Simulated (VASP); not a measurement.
# Sr2CrN3 (P1) in VASP: single point with PBE

Aim: the single point of Sr2CrN3 with PBE.

Everything below comes from runs of VASP 6.6.1. Logs are shortened: lines on timing, memory, paths and dates and some standing lists are left out, and cuts for length are marked.

### Step 1. The cell of the first run

The typed cell holds 24 atoms: a = 10.359 Å, b = 5.894 Å, c = 6.661 Å, α = 71.57°, β = 75.20°, γ = 94.84°.

### Step 2. Single point, PBE

Contents of INCAR:

```
SYSTEM = Sr2CrN3
PREC = Accurate
ENCUT = 600
EDIFF = 1E-6
ISMEAR = 0
SIGMA = 0.2966
LREAL = .FALSE.
LASPH = .TRUE.
NELM = 120
ALGO = Normal
ISIF = 2
LWAVE = .FALSE.
LCHARG = .FALSE.
GGA = PE
NBANDS = 112
GGA_COMPAT = .FALSE.
```

Contents of KPOINTS:

```
Automatic mesh
0
Gamma
  2 3 3
  0.5 0.5 0.5
```

Contents of POSCAR:

```
Sr2CrN3
1.0
    8.8994630000     -5.3007410000      0.0490730000
    2.5779580000      5.3000970000      0.0601520000
    2.5591640000      1.0279160000      6.0636350000
Sr Cr N
8 4 12
Direct
    0.1686640000      0.2222730000      0.8096790000
    0.6708460000      0.7143950000      0.8094040000
    0.3260160000      0.2660530000      0.2022330000
    0.8307500000      0.7765110000      0.1985300000
    0.0383580000      0.7206480000      0.6766110000
    0.5423430000      0.2187820000      0.6824790000
    0.4608140000      0.7804330000      0.3172970000
    0.9636270000      0.2668770000      0.3265770000
    0.1738440000      0.7429950000      0.1820020000
    0.6825340000      0.2354770000      0.1813250000
    0.3238610000      0.7616070000      0.8153460000
    0.8265090000      0.2752580000      0.8093490000
    0.0647320000      0.9264380000      0.2358500000
    0.5649250000      0.4227240000      0.2400330000
    0.4414190000      0.5764980000      0.7614420000
    0.9288880000      0.0664240000      0.7736210000
    0.1574470000      0.5665740000      0.9998650000
    0.6506990000      0.0691450000      0.9902950000
    0.3459090000      0.9212900000      0.9996820000
    0.8479800000      0.4299670000      0.0174260000
    0.2040850000      0.5260960000      0.4165100000
    0.7015660000      0.0326390000      0.4129010000
    0.3040800000      0.9660740000      0.5855000000
    0.8018730000      0.4624430000      0.5904660000
```

Potentials or basis: VASP PAW PBE potentials, release 64 (Sr_sv, Cr_pv, N).

Run with:

```console
$ cat potpaw_PBE.64/Sr_sv/POTCAR potpaw_PBE.64/Cr_pv/POTCAR potpaw_PBE.64/N/POTCAR > POTCAR
$ mpirun -np 1 vasp_std > vasp.out
```

OUTCAR:

```text
SYSTEM = Sr2CrN3
   PREC = Accurate
   ENCUT = 600
   EDIFF = 1E-6
   ISMEAR = 0
   LREAL = .FALSE.
   LASPH = .TRUE.
   NELM = 120
   ISIF = 2
   GGA = PE

 ion  position               nearest neighbor table
   1  0.169  0.222  0.810-  21 2.58  16 2.67  23 2.68  13 2.69  17 2.71  19 2.90   9 3.13  15 3.25
                            11 3.27   5 3.30  11 3.45   3 3.48  12 3.58   5 3.60   8 3.66   6 3.75
   2  0.671  0.714  0.809-  15 2.58  24 2.62  22 2.63  14 2.71  18 2.72  20 2.91  10 3.15  16 3.15
                            12 3.16   6 3.31   4 3.51   6 3.54  12 3.55  11 3.62   5 3.68   7 3.68
   3  0.326  0.266  0.202-  23 2.55  21 2.60  14 2.67  19 2.77  15 2.80  17 2.87  13 3.14  11 3.23
                             7 3.25   9 3.32   9 3.40   1 3.48   7 3.61   8 3.63  10 3.68   6 3.72
   4  0.831  0.777  0.199-  24 2.60  13 2.61  22 2.61  16 2.67  20 2.68  18 2.95  10 3.21  14 3.21
                            12 3.26   8 3.36  10 3.47   2 3.51   8 3.53   9 3.55   7 3.71   5 3.72
   5  0.038  0.721  0.677-  20 2.58  16 2.59  17 2.70  21 2.71  13 2.73  23 2.82  12 3.01  24 3.05
                             9 3.19   1 3.30  11 3.33   1 3.60   8 3.61   2 3.68   4 3.72   9 4.00
   6  0.542  0.219  0.682-  18 2.54  19 2.56  15 2.57  22 2.68  14 2.75  24 2.76  23 3.09  11 3.10
                            10 3.25  12 3.28   2 3.31   2 3.54   3 3.72   7 3.74   1 3.75  10 3.98
   7  0.461  0.780  0.317-  18 2.53  14 2.58  19 2.63  23 2.66  21 2.75  15 2.77  22 3.10  10 3.11
                            11 3.22   3 3.25   9 3.33   3 3.61   2 3.68   4 3.71   6 3.74  11 3.98
   8  0.964  0.267  0.327-  13 2.51  17 2.57  20 2.61  24 2.71  16 2.75  22 2.77  21 3.10   9 3.12
                            12 3.18  10 3.30   4 3.36   4 3.53   5 3.61   3 3.63   1 3.66  12 4.04
   9  0.174  0.743  0.182-  13 1.68  21 1.80  17 1.86  19 1.88  11 2.50   8 3.12   1 3.13   5 3.19
                             3 3.32   7 3.33   3 3.40   4 3.55   5 4.00   8 4.14
  10  0.683  0.235  0.181-  22 1.70  14 1.76  20 1.83  18 1.91  12 2.47   7 3.11   2 3.15   4 3.21
                             6 3.25   8 3.30   4 3.47   3 3.68   6 3.98
  11  0.324  0.762  0.815-  23 1.70  15 1.75  19 1.81  17 1.87   9 2.50   6 3.10   7 3.22   3 3.23
                             1 3.27   5 3.33   1 3.45   2 3.62   7 3.98
  12  0.827  0.275  0.809-  24 1.62  16 1.72  20 1.93  18 1.96  10 2.47   5 3.01   2 3.16   8 3.18
                             4 3.26   6 3.28   2 3.55   1 3.58   8 4.04
  13  0.065  0.926  0.236-   9 1.68   8 2.51   4 2.61   1 2.69   5 2.73   3 3.14
  14  0.565  0.423  0.240-  10 1.76   7 2.58   3 2.67   2 2.71   6 2.75   4 3.21
  15  0.441  0.576  0.761-  11 1.75   6 2.57   2 2.58   7 2.77   3 2.80   1 3.25
  16  0.929  0.066  0.774-  12 1.72   5 2.59   1 2.67   4 2.67   8 2.75   2 3.15
  17  0.157  0.567  1.000-   9 1.86  11 1.87   8 2.57   5 2.70   1 2.71   3 2.87
  18  0.651  0.069  0.990-  10 1.91  12 1.96   7 2.53   6 2.54   2 2.72   4 2.95
  19  0.346  0.921  1.000-  11 1.81   9 1.88   6 2.56   7 2.63   3 2.77   1 2.90
  20  0.848  0.430  0.017-  10 1.83  12 1.93   5 2.58   8 2.61   4 2.68   2 2.91
  21  0.204  0.526  0.417-   9 1.80   1 2.58   3 2.60   5 2.71   7 2.75   8 3.10
  22  0.702  0.033  0.413-  10 1.70   4 2.61   2 2.63   6 2.68   8 2.77   7 3.10
  23  0.304  0.966  0.586-  11 1.70   3 2.55   7 2.66   1 2.68   5 2.82   6 3.09
  24  0.802  0.462  0.590-  12 1.62   4 2.60   2 2.62   8 2.71   6 2.76   5 3.05

  LATTYP: Found a triclinic cell.
 ALAT       =     6.6613512965
 B/A-ratio  =     1.1061457356
 C/A-ratio  =     1.7230649182
 COS(alpha) =     0.0052353352
 COS(beta)  =     0.3928170673
 COS(gamma) =     0.6512021157

  Lattice vectors:

 A1 = (   2.5591640000,   1.0279160000,   6.0636350000)
 A2 = (  -0.0187940000,  -4.2721810000,   6.0034830000)
 A3 = (  11.4774210000,  -0.0006440000,   0.1092250000)

Analysis of symmetry for initial positions (statically):
=====================================================================
 Subroutine PRICEL returns:
 Original cell was already a primitive cell.

 Routine SETGRP: Setting up the symmetry group for a
 triclinic supercell.

 Subroutine GETGRP returns: Found  1 space group operations
 (whereof  1 operations were pure point group operations)
 out of a pool of  2 trial point group operations.

The static configuration has the point symmetry C_1 .

Analysis of symmetry for dynamics (positions and initial velocities):
=====================================================================
 Subroutine PRICEL returns:
 Original cell was already a primitive cell.

 Routine SETGRP: Setting up the symmetry group for a
 triclinic supercell.

 Subroutine GETGRP returns: Found  1 space group operations
 (whereof  1 operations were pure point group operations)
 out of a pool of  2 trial point group operations.

The dynamic configuration has the point symmetry C_1 .

 Subroutine INISYM returns: Found  1 space group operations
 (whereof  1 operations are pure point group operations),
 and found     1 'primitive' translations

----------------------------------------------------------------------------------------

                                     Primitive cell

  volume of cell :     366.9679

  direct lattice vectors                    reciprocal lattice vectors
     8.899463000 -5.300741000  0.049073000     0.087408249 -0.042177686 -0.029740729
     2.577958000  5.300097000  0.060152000     0.087724841  0.146709038 -0.061894692
     2.559164000  1.027916000  6.063635000    -0.001577636 -0.001114028  0.165772273

  length of vectors
    10.358605360  5.894108408  6.661351296     0.101506995  0.181796982  0.165783523

  position of ions in fractional coordinates (direct lattice)
     0.168664000  0.222273000  0.809679000
     0.670846000  0.714395000  0.809404000
     0.326016000  0.266053000  0.202233000
     0.830750000  0.776511000  0.198530000
     0.038358000  0.720648000  0.676611000
     0.542343000  0.218782000  0.682479000
[... 16 lines left out ...]
     0.304080000  0.966074000  0.585500000
     0.801873000  0.462443000  0.590466000

  ion indices of the primitive-cell ions
   primitive index   ion index
                 1           1
                 2           2
                 3           3
                 4           4
                 5           5
                 6           6
[... 16 lines left out ...]
                23          23
                24          24

----------------------------------------------------------------------------------------

 KPOINTS: Automatic mesh

Automatic generation of k-mesh.
 Grid dimensions read from file:
 generate k-points for:    2    3    3

 Generating k-lattice:

  Cartesian coordinates                     Fractional coordinates (reciprocal lattice)
     0.043704124 -0.021088843 -0.014870364     0.500000000  0.000000000  0.000000000
     0.029241614  0.048903013 -0.020631564    -0.000000000  0.333333333  0.000000000
    -0.000525879 -0.000371343  0.055257424    -0.000000000  0.000000000  0.333333333

  Length of vectors
     0.050753498  0.060598994  0.055261174

  Shift w.r.t. Gamma in fractional coordinates (k-lattice)
     0.500000000  0.500000000  0.500000000

 Subroutine IBZKPT returns following result:
 ===========================================

 Found      9 irreducible k-points:

 Following reciprocal coordinates:
            Coordinates               Weight
  0.250000  0.166667  0.166667      2.000000
 -0.250000  0.166667  0.166667      2.000000
  0.250000  0.500000  0.166667      2.000000
 -0.250000  0.500000  0.166667      2.000000
  0.250000 -0.166667  0.166667      2.000000
 -0.250000 -0.166667  0.166667      2.000000
  0.250000  0.166667  0.500000      2.000000
 -0.250000  0.166667  0.500000      2.000000
  0.250000  0.500000  0.500000      2.000000
   k-points           NKPTS =      9   k-points in BZ     NKDIM =      9   number of bands    NBANDS=    112
   number of dos      NEDOS =    301   number of ions     NIONS =     24
   total plane-waves  NPLWV = 217728
   dimension x,y,z NGX =    84 NGY =   48 NGZ =   54
   dimension x,y,z NGXF=   168 NGYF=   96 NGZF=  108
   ions per type =               8   4  12
   NGX,Y,Z   is equivalent  to a cutoff of  13.48, 13.54, 13.48 a.u.
   NGXF,Y,Z  is equivalent  to a cutoff of  26.96, 27.08, 26.95 a.u.
 SYSTEM =  Sr2CrN3
   PREC   = accura    normal or accurate (medium, high low for compatibility)
   ISTART =      0    job   : 0-new  1-cont  2-samecut
   ICHARG =      2    charge: 1-file 2-atom 10-const
   ISPIN  =      1    spin polarized calculation?
   LNONCOLLINEAR =      F non collinear calculations
   LSORBIT =      F    spin-orbit coupling
   LASPH  =      T    aspherical Exc in radial PAW
   ENCUT  =  600.0 eV  44.10 Ry    6.64 a.u.  20.69 11.77 13.30*2*pi/ulx,y,z
   NELM   =    120;   NELMIN=  2; NELMDL= -5     # of ELM steps
   EDIFF  = 0.1E-05   stopping-criterion for ELM
   LREAL  =      F    real-space projection
   EDIFFG = 0.1E-04   stopping-criterion for IOM
   NSW    =      0    number of steps for IOM
   IBRION =     -1    ionic relax: 0-MD 1-quasi-New 2-CG
   NFREE  =      0    steps in history (QN), initial steepest desc. (CG)
   ISIF   =      2    stress and relaxation
   ISYM   =      2    0-nonsym 1-usesym 2-fastsym
   POTIM  = 0.5000    time-step for ionic-motion
   TEBEG  =    0.0;   TEEND  =   0.0 temperature during run
   PSTRESS=    0.0 pullay stress
   NELECT =     188.0000    total number of electrons
   NUPDOWN=      -1.0000    fix difference up-down
   EMIN   =  10.00;   EMAX   =-10.00  energy-range for DOS
   EFERMI =   0.00;   METHOD = LEGACY
   ISMEAR =     0;   SIGMA  =   0.30  broadening in eV -4-tet -1-fermi 0-gaus
   EFERMI_NEDOS =   21; number of points for ismear=-14 and -15
   IALGO  =     38    algorithm
   IMIX   =      4    mixing-type and parameters
     AMIX     =   0.40;   BMIX     =  1.00
     AMIX_MAG =   1.60;   BMIX_MAG =  1.00
  volume/ion in A,a.u.               =      15.29       103.18
  Fermi-wavevector in a.u.,A,eV,Ry     =   1.309940  2.475428 23.346821  1.715943
  Thomas-Fermi vector in A             =   2.440504
   LORBIT       =      0    0 simple, 1 ext, 2 COOP (PROOUT), +10 PAW based schemes
   GGA     = PE    functional components
   LHFCALC =     F    Hartree Fock is set to
   AEXX    =    0.0000 exact exchange contribution
   IVDW    =     0    specifies the selected vdW correction
   LEPSILON=     F    determine dielectric tensor
   LRPA    =     F    only Hartree local field effects (RPA)
 non-spin polarized calculation
 Gauss-broadening in eV      SIGMA  =   0.30
  energy-cutoff  :      600.00
  volume of cell :      366.97
 maximum number of plane-waves:     12261
 NGX is ok and might be reduce to    84
   NGX = 41   NGY = 23   NGZ = 27

 number of electron     188.0000004 magnetization

 Free energy of the ion-electron system (eV)
  ---------------------------------------------------
  ext. energy  EPLUGINS =         0.00000000
  ---------------------------------------------------
  free energy    TOTEN  =      -172.86495366 eV

  energy without entropy =     -172.83507973  energy(sigma->0) =     -172.85001669

 E-fermi :   4.9786     XC(G=0): -10.4523

 val. band max:        4.5452307255   @ k =  -0.2500   0.1667   0.5000
 cond. band min:       5.2846057545   @ k =   0.2500  -0.1667   0.1667
 fundamental gap:      0.7393750290
 Fermi energy:         4.9786114553

 k-point     1 :       0.2500    0.1667    0.1667
  band No.  band energies     occupation
      1     -39.4006      2.00000
      2     -39.3910      2.00000
      3     -39.3228      2.00000
      4     -39.3020      2.00000
      5     -39.1698      2.00000
      6     -39.0999      2.00000
[... 970 lines left out ...]
    105       6.8267      0.00000
    106       6.9035      0.00000
 [bands above 106 left out]

------------------------ aborting loop because EDIFF is reached ----------------------------------------

  FORCE on cell =-STRESS in cart. coord.  units (eV):
  Direction    XX          YY          ZZ          XY          YZ          ZX
  --------------------------------------------------------------------------------------
  -------------------------------------------------------------------------------------
  Total        5.5567119     12.1973839     10.3740570      1.2175652     -2.3963572     -1.7992294
  in kB       24.2605348     53.2536259     45.2930037      5.3158745    -10.4624656     -7.8554130
  external PRESSURE =      40.9357215 kB  Pullay stress =       0.0000000 kB

 VOLUME and BASIS-vectors are now :
 -----------------------------------------------------------------------------
  energy-cutoff  :      600.00
  volume of cell :      366.97
      direct lattice vectors                 reciprocal lattice vectors
     8.899463000 -5.300741000  0.049073000     0.087408249 -0.042177686 -0.029740729
     2.577958000  5.300097000  0.060152000     0.087724841  0.146709038 -0.061894692
     2.559164000  1.027916000  6.063635000    -0.001577636 -0.001114028  0.165772273

 POSITION                                       TOTAL-FORCE (eV/Angst)
 -----------------------------------------------------------------------------------
      4.14613      1.11631      4.93124         0.145511     -0.004533     -0.496957
      9.88325      1.06238      4.98382         0.136649      0.437577     -0.042506
      4.10479     -0.11014      1.25827         0.333724      0.286028     -0.125008
      9.90311     -0.08393      1.29129        -0.357787     -0.030565     -0.089085
      3.93072      4.31168      4.14795         0.612159     -0.063599     -0.046193
      7.13715     -1.01372      4.17808        -0.006452      0.149733     -0.717004
[... 16 lines left out ...]
      6.69504      4.11028      3.62329        -0.184098      0.017411     -0.004326
      9.83950     -1.19258      3.64754         0.020134      1.233915     -2.093646
 -----------------------------------------------------------------------------------
    total drift:                               -0.000121     -0.000172      0.000069

  FREE ENERGIE OF THE ION-ELECTRON SYSTEM (eV)
  ---------------------------------------------------
  free  energy   TOTEN  =      -172.8649536619 eV

  energy  without entropy=     -172.8350797252  energy(sigma->0) =     -172.85001669
```

It took 34 min on 1 thread of AMD EPYC 7R13, shared host; peak memory 0.7 GiB.

What came out:

```yaml
Free_energy: -172.8650 eV
Pressure: 4.1 GPa
Largest_force: 4.065 eV/Å
Band_gap_on_the_k_mesh: 0.74 eV
```

Forces on the atoms (eV/Å):
```
Sr   0.146 -0.005 -0.497
Sr   0.137  0.438 -0.043
Sr   0.334  0.286 -0.125
Sr  -0.358 -0.031 -0.089
Sr   0.612 -0.064 -0.046
Sr  -0.006  0.150 -0.717
Sr  -0.364 -0.338  0.582
Sr  -0.191  0.510  0.274
Cr   1.698 -3.518  1.125
Cr  -0.485  0.777  0.253
Cr  -0.914 -0.591 -0.180
Cr  -1.452 -1.811  3.268
N   -0.374  0.952  0.349
N    0.164 -0.678 -0.167
N   -0.159  0.392  0.082
N    0.503 -0.270 -0.654
N   -0.565 -0.060 -0.546
N    1.573  0.309  0.129
N    0.557  0.910  0.708
N   -0.110 -0.026 -0.614
N   -0.587  1.531 -1.078
N    0.006 -0.117  0.083
N   -0.184  0.017 -0.004
N    0.020  1.234 -2.094
```

Levels at points of the mesh, in eV from the valence-band top:
```tsv
k point	band 92	band 93	band 94	band 95	band 96	band 97
(0.25, 0.17, 0.17)	-1.06	-0.22	-0.12	0.87	1.15	1.34
```

Caveat: the cell stands under pressure; so wide a smearing shifts energies and pressures; a shifted mesh leaves out Γ, where band edges can lie; forces of over 1 eV/Å act on the atoms, so gaps and moduli don't describe the material at rest.
